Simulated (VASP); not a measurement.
OSZICAR of a VASP run on Cu:

### OSZICAR
```
       N       E                     dE             d eps       ncg     rms          rms(c)
DAV:   1    -0.482045514523E+02   -0.48205E+02   -0.92860E-05  6357   0.137E-01    0.204E-02
DAV:   2    -0.482045494192E+02    0.20330E-05   -0.90351E-05  4527   0.348E-01    0.179E-02
DAV:   3    -0.482045429473E+02    0.64719E-05   -0.34975E-05  4608   0.258E-01    0.333E-03
DAV:   4    -0.482045428243E+02    0.12304E-06   -0.26729E-06  2567   0.561E-02
   1 F= -.48204543E+02 E0= -.48205842E+02  d E =0.389690E-02
```

Which electronic solver shows in the log?

It is blocked Davidson (ALGO = Normal, or the opening steps of other solvers). The INCAR had ALGO = Normal.

Can the final energy be trusted as converged?

The calculation finished and met its thresholds. It stopped with EDIFF = 1E-6, NELM = 100 (PBEsol GGA, plane waves, VASP's PBE PAW potentials (set 64)). This is a static run: the ions were held fixed, and forces of up to 0.04 eV/Å remain, so the energy is converged for this geometry, not for a fully relaxed slab.

The cell is a thin slab with vacuum, built from Cu (fcc): (210) face.
